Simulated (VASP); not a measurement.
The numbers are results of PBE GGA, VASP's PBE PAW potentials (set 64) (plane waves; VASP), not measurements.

The input files of a VASP run:

**POSCAR**
```
BaTiO3
1.0
  3.9972697471   0.0000000000   0.0000000000
  0.0000000000   3.9972697471   0.0000000000
  0.0000000000   0.0000000000   4.2226474825
Ba Ti O
1 1 3
Cart
  3.9972697471   0.0000000000   0.0453735739
  1.9986348735   1.9986348735   2.2376090964
  1.9986348735   1.9986348735   4.0507027034
  0.0000000000   1.9986348735   2.0354590114
  1.9986348735   0.0000000000   2.0354590114
```

KPOINTS:
```
Automatic mesh
0
Gamma
5 5 5
0 0 0
```

INCAR:
```
ALGO=Normal
EDIFF=1E-6
EDIFFG=-0.02
ENCUT=520
GGA=PE
IBRION=2
ISIF=3
ISMEAR=0
LASPH=.TRUE.
LCHARG=.FALSE.
LMAXMIX=4
LREAL=.FALSE.
LWAVE=.FALSE.
NELM=100
NSW=60
PREC=Accurate
SIGMA=0.05
SYSTEM=BaTiO3
```

POTCAR, in this order: Ba_sv Ti_sv O (PBE.64 set). Program: vasp_std.

Output

File OSZICAR:
```
       N       E                     dE             d eps       ncg     rms          rms(c)
DAV:   1     0.460341241260E+03    0.46034E+03   -0.21359E+04   864   0.179E+03
DAV:   2    -0.300033423939E+01   -0.46334E+03   -0.45618E+03  1088   0.488E+02
DAV:   3    -0.486285353745E+02   -0.45628E+02   -0.45571E+02  1256   0.147E+02
DAV:   4    -0.506634052785E+02   -0.20349E+01   -0.20336E+01  1248   0.287E+01
DAV:   5    -0.507421158909E+02   -0.78711E-01   -0.78708E-01  1200   0.381E+00    0.237E+01
DAV:   6    -0.403084932074E+02    0.10434E+02   -0.78266E+01  1376   0.782E+01    0.105E+01
DAV:   7    -0.402409749318E+02    0.67518E-01   -0.14284E+01  1200   0.284E+01    0.682E+00
DAV:   8    -0.400281890774E+02    0.21279E+00   -0.10018E+00  1200   0.986E+00    0.301E+00
DAV:   9    -0.400617061445E+02   -0.33517E-01   -0.30005E-01  1216   0.456E+00    0.134E+00
DAV:  10    -0.400458738288E+02    0.15832E-01   -0.13960E-01  1184   0.391E+00    0.385E-01
DAV:  11    -0.400446683559E+02    0.12055E-02   -0.77616E-03  1064   0.660E-01    0.130E-01
DAV:  12    -0.400445052393E+02    0.16312E-03   -0.13407E-03  1128   0.270E-01    0.455E-02
DAV:  13    -0.400444893908E+02    0.15849E-04   -0.28531E-04  1128   0.142E-01    0.232E-02
DAV:  14    -0.400444920520E+02   -0.26613E-05   -0.72131E-05  1232   0.725E-02    0.102E-02
DAV:  15    -0.400444922386E+02   -0.18660E-06   -0.17617E-05  1240   0.348E-02    0.714E-03
DAV:  16    -0.400444920698E+02    0.16878E-06   -0.60350E-06   992   0.231E-02
   1 F= -.40044492E+02 E0= -.40044492E+02  d E =-.400445E+02
       N       E                     dE             d eps       ncg     rms          rms(c)
DAV:   1    -0.400445750771E+02   -0.82838E-04   -0.48771E-02   928   0.244E+00    0.176E-01
DAV:   2    -0.400445743035E+02    0.77356E-06   -0.33518E-03   936   0.437E-01    0.910E-02
DAV:   3    -0.400444995090E+02    0.74794E-04   -0.40775E-04  1376   0.173E-01    0.263E-02
DAV:   4    -0.400444939953E+02    0.55138E-05   -0.63864E-05  1248   0.620E-02    0.144E-02
DAV:   5    -0.400444947459E+02   -0.75066E-06   -0.16569E-05  1328   0.267E-02    0.111E-02
DAV:   6    -0.400444944101E+02    0.33585E-06   -0.31602E-06   912   0.151E-02
   2 F= -.40044494E+02 E0= -.40044494E+02  d E =-.234025E-05
       N       E                     dE             d eps       ncg     rms          rms(c)
DAV:   1    -0.400445709980E+02   -0.76252E-04   -0.12644E-02   928   0.124E+00    0.901E-02
DAV:   2    -0.400445677504E+02    0.32476E-05   -0.87249E-04   944   0.223E-01    0.469E-02
DAV:   3    -0.400445469717E+02    0.20779E-04   -0.10544E-04  1376   0.888E-02    0.134E-02
DAV:   4    -0.400445459536E+02    0.10181E-05   -0.17891E-05  1248   0.327E-02    0.723E-03
DAV:   5    -0.400445466926E+02   -0.73904E-06   -0.39114E-06   880   0.137E-02
   3 F= -.40044547E+02 E0= -.40044547E+02  d E =-.546228E-04
```

**OUTCAR**
```
------------------------ aborting loop because EDIFF is reached ----------------------------------------
  FORCE on cell =-STRESS in cart. coord.  units (eV):
  Direction    XX          YY          ZZ          XY          YZ          ZX
  --------------------------------------------------------------------------------------
  Total       -0.0233638     -0.0233638     -0.0124016      0.0000000     -0.0000000      0.0000000
  in kB       -0.5545380     -0.5545380     -0.2943514      0.0000000     -0.0000000      0.0000000
  external PRESSURE =      -0.4678091 kB  Pullay stress =       0.0000000 kB
  volume of cell :       67.50
      direct lattice vectors                 reciprocal lattice vectors
     3.997305145  0.000000000  0.000000000     0.250168542  0.000000000  0.000000000
     0.000000000  3.997305145 -0.000000000     0.000000000  0.250168542  0.000000000
     0.000000000 -0.000000000  4.224622291     0.000000000  0.000000000  0.236707552
 POSITION                                       TOTAL-FORCE (eV/Angst)
 -----------------------------------------------------------------------------------
      0.00000     -0.00000      0.04555         0.000000     -0.000000      0.004426
      1.99865      1.99865      2.23797         0.000000     -0.000000      0.006049
      1.99865      1.99865      4.05354         0.000000     -0.000000      0.001715
      0.00000      1.99865      2.03620        -0.000000      0.000000     -0.006095
      1.99865     -0.00000      2.03620        -0.000000      0.000000     -0.006095
 -----------------------------------------------------------------------------------
    total drift:                                0.000000      0.000000      0.000615
  FREE ENERGIE OF THE ION-ELECTRON SYSTEM (eV)
  ---------------------------------------------------
  free  energy   TOTEN  =       -40.0445466926 eV

  energy  without entropy=      -40.0445466926  energy(sigma->0) =      -40.04454669

 reached required accuracy - stopping structural energy minimisation
```
(Selected blocks of OUTCAR.)

File CONTCAR:
```
BaTiO3
   1.00000000000000
     3.9973051446839567    0.0000000000000000    0.0000000000000000
     0.0000000000000000    3.9973051446839567   -0.0000000000000000
     0.0000000000000000   -0.0000000000000000    4.2246222912923299
  Ba              Ti              O
     1     1     3
Direct
     0.0000000000000000    0.0000000000000000    0.0107824599541887
     0.5000000000000000    0.5000000000000000    0.5297439004202388
     0.5000000000000000    0.5000000000000000    0.9595045254714788
     0.0000000000000000    0.5000000000000000    0.4819845570270489
     0.5000000000000000    0.0000000000000000    0.4819845570270489
```

**OUTCAR**
```
 val. band max:        3.4903502664   @ k =   0.4000   0.4000   0.2000

 cond. band min:       5.4392177220   @ k =   0.0000   0.0000   0.0000


 Fermi energy:         3.8299150765

 k-point     1 :       0.0000    0.0000    0.0000
  band No.  band energies     occupation
      1     -53.0213      2.00000
      2     -29.3542      2.00000
      3     -29.2137      2.00000
      4     -29.2137      2.00000
      5     -21.5657      2.00000
      6     -13.3269      2.00000
      7     -12.7492      2.00000
      8     -12.5714      2.00000
      9      -6.7646      2.00000
     10      -6.6893      2.00000
     11      -6.6893      2.00000
     12       1.0724      2.00000
     13       1.2073      2.00000
     14       1.2073      2.00000
     15       1.9279      2.00000
     16       1.9279      2.00000
     17       2.3553      2.00000
     18       2.7091      2.00000
     19       3.1001      2.00000
     20       3.1001      2.00000
     21       5.4392      0.00000
     22       6.0787      0.00000
     23       6.0787      0.00000
     24       7.6078      0.00000

 k-point     2 :       0.2000    0.0000    0.0000
  band No.  band energies     occupation
      1     -53.0209      2.00000
      2     -29.3534      2.00000
      3     -29.2314      2.00000
      4     -29.2130      2.00000
      5     -21.5305      2.00000
      6     -13.3503      2.00000
      7     -12.7184      2.00000
      8     -12.5403      2.00000
      9      -6.7195      2.00000
     10      -6.6336      2.00000
     11      -6.6026      2.00000
     12       0.6175      2.00000
     13       1.0151      2.00000
     14       1.1375      2.00000
     15       1.4902      2.00000
     16       1.7305      2.00000
     17       2.1944      2.00000
     18       2.4075      2.00000
     19       2.6876      2.00000
     20       2.8012      2.00000
     21       6.0126      0.00000
     22       6.1702      0.00000
     23       6.2093      0.00000
     24       7.7630      0.00000
...
```

Unless said otherwise, spin-orbit coupling is left out, though it shifts the bands of the heavy elements here.

The compound is BaTiO3 in the tetragonal perovskite structure. This run relaxes it. Symmetry was kept, so distortions that lower it aren't found. The start is the result of an earlier pass. The band edges are only the extremes on the 5×5×5 mesh, which has no points on the zone boundary, so the gap between them comes out too wide.
